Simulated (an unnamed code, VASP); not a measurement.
# Cross-check of TiO2 between VASP and the unnamed code

Aim: how closely do two programs agree when they are given the same cell, functional and k mesh? The cell is taken from a series of runs on this material, whose earlier steps may have relaxed, scaled, displaced or heated it; both programs get it as it stands.

Method: plane waves, with VASP 6.6.1 beside it; PBE, in the unnamed code.

**1. Set-up**

The cell holds 3 atoms: 1 Ti and 2 O. Cell: a = 2.989 Å, b = 3.057 Å, c = 28.308 Å, α = 90.0°, β = 90.0°, γ = 119.3°. Vacuum lies along c.

Coordinates:

```cif
data_structure
_symmetry_space_group_name_H-M 'P 1'
_symmetry_Int_Tables_number 1
_cell_length_a 2.9893
_cell_length_b 3.0568
_cell_length_c 28.3080
_cell_angle_alpha 90.000
_cell_angle_beta 90.000
_cell_angle_gamma 119.272
_cell_volume 225.64
loop_
_atom_site_label
_atom_site_type_symbol
_atom_site_fract_x
_atom_site_fract_y
_atom_site_fract_z
_atom_site_occupancy
Ti1 Ti 0.00000 0.00000 0.35326 1
O2 O 0.33342 0.66685 0.38670 1
O3 O 0.66658 0.33315 0.31981 1
```

**2. VASP: zone-centre phonons, PBE, pair 1**

Second derivatives magnify differences that forces hide, and they need a tight electronic threshold.

Lines of VASP's logs that name or quote its potential files are left out.

Input file INCAR:

```
SYSTEM = TiO2
PREC = Accurate
ENCUT = 600
EDIFF = 1E-08
NELM = 120
ISMEAR = 0
SIGMA = 0.01
LREAL = .FALSE.
ALGO = Normal
GGA = PE
NBANDS = 18
LASPH = .TRUE.
LORBIT = 11
LWAVE = .FALSE.
LCHARG = .FALSE.
ISIF = 2
IBRION = 8
GGA_COMPAT = .FALSE.
EFERMI = MIDGAP
NELMDL = -8
KPAR = 2
```

Input file POSCAR:

```
TiO2
1.0
    2.9892727574      0.0000000000      0.0000000000
   -1.4946363787      2.6664497312      0.0000000000
    0.0000000000      0.0000000000     28.3080000000
Ti O
1 2
Direct
    0.0000000000      0.0000000000      0.3532570298
    0.3334242420      0.6668484841      0.3867023226
    0.6665757580      0.3331515159      0.3198117370
```

Input file KPOINTS:

```
Automatic mesh
0
Gamma
9 9 1
0 0 0
```

The projector-augmented-wave data sets are Ti_sv and O (PBE family, release 64).

The run is started by

```sh
$ mpirun -np 2 vasp_std
```

Numbers of over 12 decimals in the logs are rounded to 6 here.

Output:

```text
[banner, memory and clock lines left out]
running    2 mpi-ranks, on    1 nodes
 distrk:  each k-point on    1 cores,    2 groups
 distr:  one band on    1 cores,    1 groups

 POSCAR found type information on POSCAR TiO
 POSCAR found :  2 types and       3 ions
 LDA part: xc-table for (Slater+PW92), standard interpolation
 POSCAR, INCAR and KPOINTS ok, starting setup
 FFT: planning ... GRIDC
 FFT: planning ... GRID_SOFT
 FFT: planning ... GRID
 WAVECAR not read
 entering main loop
       N       E                     dE             d eps       ncg     rms          rms(c)
DAV:   1     0.235015768051E+03    0.23502E+03   -0.12228E+04  1092   0.117E+03
DAV:   2     0.369442848956E+01   -0.23132E+03   -0.22418E+03  1240   0.297E+02
DAV:   3    -0.335706063423E+02   -0.37265E+02   -0.37127E+02  1370   0.123E+02
DAV:   4    -0.350292614496E+02   -0.14587E+01   -0.14567E+01  1308   0.235E+01
DAV:   5    -0.351014864649E+02   -0.72225E-01   -0.72220E-01  1370   0.392E+00
DAV:   6    -0.351023129899E+02   -0.82652E-03   -0.82650E-03  1278   0.483E-01
DAV:   7    -0.351023355144E+02   -0.22525E-04   -0.22524E-04  1364   0.700E-02
DAV:   8    -0.351023357446E+02   -0.23021E-06   -0.23025E-06  1288   0.776E-03    0.215E+01
DAV:   9    -0.272800766329E+02    0.78223E+01   -0.52459E+01  1164   0.799E+01    0.994E+00
DAV:  10    -0.267466410812E+02    0.53344E+00   -0.14435E+01  1176   0.344E+01    0.678E+00
DAV:  11    -0.264801932095E+02    0.26645E+00   -0.16789E+00  1032   0.150E+01    0.180E+00
DAV:  12    -0.265211045015E+02   -0.40911E-01   -0.20520E-01  1308   0.383E+00    0.207E+00
DAV:  13    -0.264835756503E+02    0.37529E-01   -0.81924E-02  1032   0.311E+00    0.104E+00
DAV:  14    -0.264723875398E+02    0.11188E-01   -0.60133E-02  1202   0.277E+00    0.172E-01
[...]
DAV:  24    -0.264727138551E+02   -0.16407E-04   -0.10021E-06  1152   0.599E-03    0.981E-04
DAV:  25    -0.264727170533E+02   -0.31982E-05   -0.78418E-08  1258   0.234E-03    0.592E-04
DAV:  26    -0.264727209072E+02   -0.38538E-05   -0.82525E-08   990   0.141E-03    0.905E-05
DAV:  27    -0.264727214319E+02   -0.52473E-06   -0.45598E-09   924   0.651E-04    0.206E-04
DAV:  28    -0.264727218289E+02   -0.39696E-06   -0.52700E-09   716   0.673E-04    0.471E-05
DAV:  29    -0.264727218754E+02   -0.46514E-07   -0.23111E-10   784   0.153E-04    0.258E-05
DAV:  30    -0.264727219036E+02   -0.28172E-07   -0.80487E-12   640   0.901E-05    0.152E-05
DAV:  31    -0.264727219070E+02   -0.34966E-08    0.18213E-10   694   0.397E-05
   1 F= -.26472722E+02 E0= -.26472722E+02  d E =0.000000E+00
 Linear response reoptimize wavefunctions to high precision
DAV:   1    -0.264727219115E+02   -0.44879E-08    0.19754E-10   674   0.317E-05
DAV:   2    -0.264727219114E+02    0.90949E-10    0.20582E-10   608   0.923E-06
 Linear response DOF=           6
 Linear response progress:
  Degree of freedom:   1/  6
       N       E                     dE             d eps       ncg     rms          rms(c)
RMM:   1    -0.709646961422E+00   -0.70965E+00    0.75701E+00   908   0.127E+02
RMM:   2    -0.688187668667E+00    0.21459E-01   -0.14488E-01  1515   0.363E+00    0.267E-01
RMM:   3    -0.685975915429E+00    0.22118E-02   -0.26467E-02  1790   0.985E-01    0.141E-01
RMM:   4    -0.685066082752E+00    0.90983E-03   -0.15599E-02  1914   0.510E-01    0.267E-02
RMM:   5    -0.685880689201E+00   -0.81461E-03   -0.29241E-03  2087   0.208E-01    0.246E-02
RMM:   6    -0.686827811055E+00   -0.94712E-03   -0.35378E-04  1944   0.851E-02    0.104E-02
RMM:   7    -0.687271180649E+00   -0.44337E-03   -0.12308E-04  1967   0.489E-02    0.721E-03
RMM:   8    -0.687147865815E+00    0.12331E-03   -0.58988E-05  2074   0.258E-02    0.235E-03
RMM:   9    -0.687009895078E+00    0.13797E-03   -0.20719E-05  2064   0.160E-02    0.226E-03
RMM:  10    -0.687096300947E+00   -0.86406E-04   -0.13998E-05  1987   0.990E-03    0.229E-04
RMM:  11    -0.687099806684E+00   -0.35057E-05   -0.74939E-06  2257   0.614E-03    0.196E-04
RMM:  12    -0.687110601780E+00   -0.10795E-04   -0.10640E-06  2176   0.389E-03    0.412E-04
RMM:  13    -0.687107567544E+00    0.30342E-05    0.19349E-07  2140   0.262E-03    0.314E-04
[...]
Linear response progress:
  Degree of freedom:   3/  6
       N       E                     dE             d eps       ncg     rms          rms(c)
RMM:   1    -0.103639207885E+01   -0.10364E+01   -0.47598E-01   907   0.125E+02
RMM:   2    -0.100957659736E+01    0.26815E-01   -0.15993E-01  1525   0.343E+00    0.289E-01
RMM:   3    -0.100398778316E+01    0.55888E-02   -0.27584E-02  1745   0.983E-01    0.169E-01
RMM:   4    -0.100264567835E+01    0.13421E-02   -0.21017E-02  1756   0.668E-01    0.745E-02
RMM:   5    -0.100348194673E+01   -0.83627E-03   -0.39018E-03  1900   0.273E-01    0.402E-02
RMM:   6    -0.100445051435E+01   -0.96857E-03   -0.37799E-04  1912   0.991E-02    0.233E-02
RMM:   7    -0.100578048619E+01   -0.13300E-02   -0.14614E-04  1774   0.694E-02    0.151E-02
RMM:   8    -0.100539884620E+01    0.38164E-03   -0.60474E-05  1835   0.391E-02    0.321E-03
RMM:   9    -0.100532826659E+01    0.70580E-04   -0.25377E-05  1893   0.242E-02    0.212E-03
RMM:  10    -0.100531883102E+01    0.94356E-05   -0.16520E-05  1957   0.146E-02    0.208E-03
RMM:  11    -0.100533609311E+01   -0.17262E-04   -0.43354E-05  2050   0.934E-03    0.137E-03
[...]
RMM:  36    -0.100537451068E+01   -0.15299E-07   -0.29160E-06  1742   0.419E-05    0.142E-05
 first order change of Fermi-energy  -0.59705E-03
 force on displaced ion       1 direction 3 :   0.000   1.668 -25.008
 Linear response progress:
  Degree of freedom:   4/  6
       N       E                     dE             d eps       ncg     rms          rms(c)
RMM:   1    -0.371303988148E+00   -0.37130E+00    0.16632E-01  3403   0.399E+00
RMM:   2    -0.356765228764E+00    0.14539E-01   -0.16141E-02  2799   0.998E-01    0.176E-01
RMM:   3    -0.358845036848E+00   -0.20798E-02   -0.43368E-03  3234   0.340E-01    0.963E-02
RMM:   4    -0.360734821638E+00   -0.18898E-02   -0.11768E-03  3189   0.203E-01    0.257E-02
RMM:   5    -0.361071882255E+00   -0.33706E-03   -0.46497E-04  3654   0.952E-02    0.694E-03
RMM:   6    -0.361080983062E+00   -0.91008E-05   -0.10206E-04  3642   0.438E-02    0.421E-03
RMM:   7    -0.361055396874E+00    0.25586E-04   -0.26938E-05  3666   0.233E-02    0.251E-03
RMM:   8    -0.361045011790E+00    0.10385E-04   -0.13743E-05  3644   0.128E-02    0.983E-04
RMM:   9    -0.361060113608E+00   -0.15102E-04   -0.77111E-06  3665   0.707E-03    0.349E-04
RMM:  10    -0.361061000650E+00   -0.88704E-06    0.26975E-06  3774   0.394E-03    0.111E-04
RMM:  11    -0.361060817847E+00    0.18280E-06   -0.60600E-06  3773   0.224E-03    0.495E-05
RMM:  12    -0.361060264915E+00    0.55293E-06   -0.97183E-07  3800   0.134E-03    0.528E-05
RMM:  13    -0.361060239332E+00    0.25583E-07   -0.14631E-06  3795   0.776E-04    0.219E-05
RMM:  14    -0.361060273920E+00   -0.34588E-07   -0.41504E-07  3859   0.467E-04    0.156E-05
RMM:  15    -0.361060182168E+00    0.91752E-07   -0.41906E-07  3792   0.284E-04    0.136E-05
RMM:  16    -0.361060102800E+00    0.79368E-07   -0.16746E-07  3631   0.188E-04    0.209E-05
RMM:  17    -0.361060125058E+00   -0.22258E-07   -0.19281E-07  3604   0.125E-04    0.944E-06
RMM:  18    -0.361060114205E+00    0.10853E-07   -0.11503E-08  3861   0.848E-05    0.432E-06
RMM:  19    -0.361060114766E+00   -0.56129E-09   -0.61920E-08  3698   0.609E-05    0.550E-06
 first order change of Fermi-energy  -0.80447E-03
 force on displaced ion       2 direction 1 :  -7.061   0.019  -0.008
 Linear response progress:
  Degree of freedom:   5/  6
       N       E                     dE             d eps       ncg     rms          rms(c)
RMM:   1    -0.371799691241E+00   -0.37180E+00    0.16347E-01  2066   0.394E+00
RMM:   2    -0.357127393879E+00    0.14672E-01   -0.15754E-02  1725   0.985E-01    0.173E-01
RMM:   3    -0.359147203743E+00   -0.20198E-02   -0.42315E-03  1998   0.335E-01    0.947E-02
RMM:   4    -0.360982588170E+00   -0.18354E-02   -0.11129E-03  1940   0.202E-01    0.284E-02
RMM:   5    -0.361251362526E+00   -0.26877E-03   -0.43296E-04  2170   0.104E-01    0.206E-02
RMM:   6    -0.361343196743E+00   -0.91834E-04   -0.11555E-04  2098   0.604E-02    0.617E-03
RMM:   7    -0.361312727272E+00    0.30469E-04   -0.50345E-05  2272   0.335E-02    0.257E-03
RMM:   8    -0.361310013974E+00    0.27133E-05   -0.15481E-05  2277   0.167E-02    0.168E-03
RMM:   9    -0.361315233496E+00   -0.52195E-05   -0.10222E-05  2256   0.945E-03    0.551E-04
RMM:  10    -0.361315674947E+00   -0.44145E-06   -0.66982E-06  2300   0.540E-03    0.341E-04
RMM:  11    -0.361314671444E+00    0.10035E-05   -0.44614E-06  2300   0.314E-03    0.120E-04
RMM:  12    -0.361314100912E+00    0.57053E-06   -0.36296E-06  2318   0.184E-03    0.764E-05
RMM:  13    -0.361313358514E+00    0.74240E-06   -0.18764E-06  2267   0.111E-03    0.571E-05
RMM:  14    -0.361313529089E+00   -0.17058E-06   -0.18472E-06  2291   0.676E-04    0.192E-05
RMM:  15    -0.361313525342E+00    0.37470E-08   -0.21983E-07  2271   0.410E-04    0.197E-05
RMM:  16    -0.361313538584E+00   -0.13242E-07   -0.59986E-07  2314   0.259E-04    0.117E-05
RMM:  17    -0.361313516140E+00    0.22443E-07   -0.15299E-07  2323   0.163E-04    0.478E-06
RMM:  18    -0.361313526735E+00   -0.10595E-07   -0.14305E-07  2255   0.107E-04    0.524E-06
RMM:  19    -0.361313503851E+00    0.22885E-07   -0.11290E-07  2313   0.758E-05    0.220E-06
RMM:  20    -0.361313510911E+00   -0.70601E-08   -0.57407E-08  2265   0.566E-05    0.966E-07
 first order change of Fermi-energy   0.34067E+00
 force on displaced ion       2 direction 2 :   0.000  -6.225   0.673
 Linear response progress:
  Degree of freedom:   6/  6
       N       E                     dE             d eps       ncg     rms          rms(c)
RMM:   1    -0.415990588745E+00   -0.41599E+00    0.13424E-01  2004   0.379E+00
RMM:   2    -0.399759128435E+00    0.16231E-01   -0.14587E-02  1759   0.862E-01    0.250E-01
RMM:   3    -0.400847615690E+00   -0.10885E-02   -0.24117E-03  1847   0.288E-01    0.135E-01
RMM:   4    -0.401916245288E+00   -0.10686E-02   -0.13083E-03  1752   0.228E-01    0.672E-02
RMM:   5    -0.402100717565E+00   -0.18447E-03   -0.41205E-04  1909   0.126E-01    0.259E-02
RMM:   6    -0.401922189314E+00    0.17853E-03   -0.12708E-04  2027   0.711E-02    0.120E-02
RMM:   7    -0.401885629287E+00    0.36560E-04   -0.62214E-05  2102   0.405E-02    0.110E-02
RMM:   8    -0.401772318133E+00    0.11331E-03   -0.13097E-05  1920   0.268E-02    0.381E-03
RMM:   9    -0.401788486253E+00   -0.16168E-04   -0.88403E-06  2138   0.137E-02    0.124E-03
RMM:  10    -0.401747078768E+00    0.41407E-04   -0.51146E-06  1945   0.103E-02    0.199E-03
RMM:  11    -0.401747241989E+00   -0.16322E-06    0.57360E-06  2135   0.604E-03    0.569E-04
RMM:  12    -0.401734888572E+00    0.12353E-04   -0.93021E-07  2095   0.372E-03    0.225E-04
RMM:  13    -0.401732700192E+00    0.21884E-05    0.96734E-07  2259   0.216E-03    0.278E-04
RMM:  14    -0.401732545089E+00    0.15510E-06    0.38384E-06  2158   0.131E-03    0.201E-04
RMM:  15    -0.401731027061E+00    0.15180E-05    0.27331E-06  2077   0.942E-04    0.630E-05
RMM:  16    -0.401730382330E+00    0.64473E-06    0.10596E-06  2262   0.502E-04    0.236E-05
RMM:  17    -0.401730116570E+00    0.26576E-06    0.62116E-07  2145   0.302E-04    0.325E-05
RMM:  18    -0.401730015039E+00    0.10153E-06    0.71474E-08  2138   0.187E-04    0.108E-05
RMM:  19    -0.401729919860E+00    0.95178E-07    0.17191E-07  2113   0.133E-04    0.106E-05
RMM:  20    -0.401729851302E+00    0.68558E-07   -0.29229E-07  2206   0.885E-05    0.210E-06
RMM:  21    -0.401729853761E+00   -0.24584E-08    0.90812E-10  2125   0.604E-05    0.265E-06
 first order change of Fermi-energy  -0.19970E+01
 force on displaced ion       2 direction 3 :   0.000   0.683 -15.579
 Linear response finished
```

Parts of OUTCAR (step 2):

```text
ion  position               nearest neighbor table
   1  0.000  0.000  0.353-   3 1.98   2 1.98   3 1.98   2 1.98   3 2.01   2 2.01
   2  0.333  0.667  0.387-   1 1.98   1 1.98   1 2.01
   3  0.667  0.333  0.320-   1 1.98   1 1.98   1 2.01

  LATTYP: Found a base centered orthorhombic cell.
 ALAT       =     2.9892727574
 B/A-ratio  =     1.7840123318
 C/A-ratio  =     9.4698618351

 Subroutine GETGRP returns: Found  4 space group operations
 (whereof  2 operations were pure point group operations)

The static configuration has the point symmetry C_1h.
 The point group associated with its full space group is C_2h.

 Found     25 irreducible k-points:

   k-points           NKPTS =     25   k-points in BZ     NKDIM =     25   number of bands    NBANDS=     18

   dimension x,y,z NGX =    24 NGY =   24 NGZ =  240
   dimension x,y,z NGXF=    48 NGYF=   48 NGZF=  480

   ENCUT  =  600.0 eV  44.10 Ry    6.64 a.u.   5.97  6.11 56.54*2*pi/ulx,y,z

   NELECT =      24.0000    total number of electrons

 k-points in reciprocal lattice and weights: Automatic mesh
   0.00000000  0.00000000  0.00000000       0.012
   0.11111111  0.00000000  0.00000000       0.049
   0.22222222 -0.00000000  0.00000000       0.049
   0.33333333  0.00000000  0.00000000       0.049
   0.44444444 -0.00000000  0.00000000       0.049
   0.00000000  0.11111111  0.00000000       0.025
   0.11111111  0.11111111  0.00000000       0.049
   0.22222222  0.11111111  0.00000000       0.049
   0.33333333  0.11111111  0.00000000       0.049
[...]
0.00000000  0.44444444  0.00000000       0.025
   0.11111111  0.44444444  0.00000000       0.025

 average (electrostatic) potential at core
       1 -87.0720       2 -80.0231       3 -80.0231

  Total       -0.3851220     -2.0683970      0.0117383      0.0000000     -0.0139040      0.0000000
  in kB       -2.7346440    -14.6871100      0.0833503      0.0000000     -0.0987288      0.0000000
  external PRESSURE =      -5.7794679 kB  Pullay stress =       0.0000000 kB

  energy-cutoff  :      600.00
  volume of cell :      225.64
      direct lattice vectors                 reciprocal lattice vectors
     2.989272757  0.000000000  0.000000000     0.334529526  0.187515255  0.000000000
    -1.494636379  2.666449731  0.000000000     0.000000000  0.375030509  0.000000000
     0.000000000  0.000000000 28.308000000     0.000000000  0.000000000  0.035325703

 POSITION                                       TOTAL-FORCE (eV/Angst)
 -----------------------------------------------------------------------------------
      0.00000      0.00000     10.00000         0.000000      0.000000      0.000000
     -0.00000      1.77812     10.94677         0.000000     -0.007351      0.050523
      1.49464      0.88833      9.05323         0.000000      0.007351     -0.050523
 -----------------------------------------------------------------------------------
    total drift:                                0.000000     -0.000001     -0.000022

 Eigenvectors and eigenvalues of the dynamical matrix
 ----------------------------------------------------

   1 f  =   17.884148 THz   112.369414 2PiTHz  596.550952 cm-1    73.962858 meV
             X         Y         Z           dx          dy          dz
      0.000000  0.000000 10.000000     0.000000    0.041276   -0.631783
     -0.000000  1.778118 10.946769     0.000000   -0.035428    0.546185
      1.494636  0.888332  9.053231    -0.000000   -0.035428    0.546185

   2 f  =   16.906359 THz   106.225787 2PiTHz  563.935436 cm-1    69.919051 meV
             X         Y         Z           dx          dy          dz
      0.000000  0.000000 10.000000     0.000000   -0.000000    0.000000
     -0.000000  1.778118 10.946769     0.000000   -0.061785    0.704402
      1.494636  0.888332  9.053231    -0.000000    0.061785   -0.704402

   3 f  =   14.542512 THz    91.373295 2PiTHz  485.085971 cm-1    60.142968 meV
             X         Y         Z           dx          dy          dz
      0.000000  0.000000 10.000000     0.000000   -0.000000   -0.000000
     -0.000000  1.778118 10.946769    -0.707107   -0.000000    0.000000
      1.494636  0.888332  9.053231     0.707107    0.000000    0.000000

   4 f  =   13.932279 THz    87.539091 2PiTHz  464.730806 cm-1    57.619250 meV
             X         Y         Z           dx          dy          dz
      0.000000  0.000000 10.000000    -0.000000   -0.000000    0.000000
     -0.000000  1.778118 10.946769     0.000000   -0.704402   -0.061785
      1.494636  0.888332  9.053231    -0.000000    0.704402    0.061785

   5 f  =    2.666149 THz    16.751906 2PiTHz   88.933145 cm-1    11.026300 meV
             X         Y         Z           dx          dy          dz
      0.000000  0.000000 10.000000     0.635778   -0.000000    0.000000
     -0.000000  1.778118 10.946769    -0.545796   -0.000000   -0.000000
      1.494636  0.888332  9.053231    -0.545796   -0.000000    0.000000

   6 f  =    0.025553 THz     0.160551 2PiTHz    0.852342 cm-1     0.105677 meV
             X         Y         Z           dx          dy          dz
      0.000000  0.000000 10.000000     0.000000    0.764321   -0.083090
     -0.000000  1.778118 10.946769     0.000000    0.449636   -0.047771
      1.494636  0.888332  9.053231     0.000000    0.449636   -0.047771

   7 f/i=    0.003769 THz     0.023679 2PiTHz    0.125709 cm-1     0.015586 meV
             X         Y         Z           dx          dy          dz
      0.000000  0.000000 10.000000     0.000000    0.083070    0.769630
     -0.000000  1.778118 10.946769     0.000000    0.047795    0.445084
      1.494636  0.888332  9.053231     0.000000    0.047795    0.445084

   8 f/i=    0.009821 THz     0.061710 2PiTHz    0.327609 cm-1     0.040618 meV
             X         Y         Z           dx          dy          dz
      0.000000  0.000000 10.000000     0.771872   -0.000000   -0.000000
     -0.000000  1.778118 10.946769     0.449563   -0.000000   -0.000000
      1.494636  0.888332  9.053231     0.449563   -0.000000   -0.000000

   9 f/i=    3.043516 THz    19.122976 2PiTHz  101.520770 cm-1    12.586966 meV
             X         Y         Z           dx          dy          dz
      0.000000  0.000000 10.000000    -0.000000    0.638129    0.040199
     -0.000000  1.778118 10.946769    -0.000000   -0.542483   -0.036051
      1.494636  0.888332  9.053231    -0.000000   -0.542483   -0.036051

 ELASTIC MODULI CONTR FROM IONIC RELAXATION (kBar)
 Direction    XX          YY          ZZ          XY          YZ          ZX
 --------------------------------------------------------------------------------
 XX        -111.1624   -107.1999   -161.9819     -0.0000     11.9955      0.0000
 YY        -107.1999   -103.9272   -155.5062     -0.0000     20.2429      0.0000
 ZZ        -161.9819   -155.5062   -236.9321     -0.0000      6.3803      0.0000
 XY          -0.0000     -0.0000     -0.0000     -0.3363     -0.0000      8.0850
 YZ          11.9955     20.2429      6.3803     -0.0000   -138.4972      0.0000
 ZX           0.0000      0.0000      0.0000      8.0850      0.0000   -194.3903
 --------------------------------------------------------------------------------
```

This run has no spin polarisation, so a moment on Ti, if there is one, isn't seen.

(Continued in part 2 of 3.)

[Lines on the potential files, build, host, timing and source positions are cut from VASP's logs without a mark.]

[Logs are printed without paths, hosts, clocks, repeated set-up lines and the standing remarks that a program may print on its own settings, such as how far it seeks lower states.]

[Hosts, paths, dates, database ids (printed as entryN), source tags and the programs' standing remarks are cut or masked in the printed files.]

[VASP runs that did not converge can be left out without a line of their own.]
